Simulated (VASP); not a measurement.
A periodic (110) film of AlAs (zinc blende) strained along the cubic axis that lies in its plane, with the other in-plane axis held fixed, and the normal axis and ions relaxed with PBEsol. Gaps from mBJ with SOC in VASP (PAW), over mesh and path in the film cell's folded zone.

```
strain (%)  gap (eV)
----------  --------
-1             1.972
+1             2.082
```

Question: Take the line through the two rows and predict the gap at +2 %.

Answer: The slope is 0.055 eV per cent, which gives 2.027 + (0.055)(+2) = 2.14 eV. The run gave 2.05 eV, -0.09 eV from the line, so the dependence isn't linear over this range; another valley or band may have taken over.

The compound is AlAs in the zinc blende structure.
